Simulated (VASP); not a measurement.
A convergence study with VASP on KCl (rock salt): one setting is varied, all else stays as given below, so the limit is that of these other settings.

```
KCl
1.0
    0.00000     3.14500     3.14500
    3.14500     0.00000     3.14500
    3.14500     3.14500     0.00000
K Cl
1 1
Direct
  0.00000   0.00000   0.00000
  0.50000   0.50000   0.50000
```

The numbers are results of PBE GGA, VASP's PBE PAW potentials (set 64) (plane waves; VASP 6.6.1), not measurements. The tightest run used: 550 eV cut-off, 12×12×12 Monkhorst-Pack mesh, Gaussian smearing of 0.050 eV, potentials K_sv Cl.

| setting | E (eV/atom) | pressure (GPa) | irreducible k-points |
|---|---|---|---|
| 1×1×1 mesh | -1.9539 | 13.40 | 1 |
| 2×2×2 mesh | -3.4059 | 0.74 | 2 |
| 3×3×3 mesh | -3.4003 | 0.85 | 4 |

These are the cheaper rows. Estimate the results at 12×12×12 mesh, and how far the last row shown lies from them.

```
quantity        tightest run  last row shown is off by
--------------  ------------  ------------------------
E (eV/atom)          -3.4018                    0.0015
pressure (GPa)          0.83                      0.02
```

The compound is KCl in the rock salt structure. The cell was not relaxed at this level.
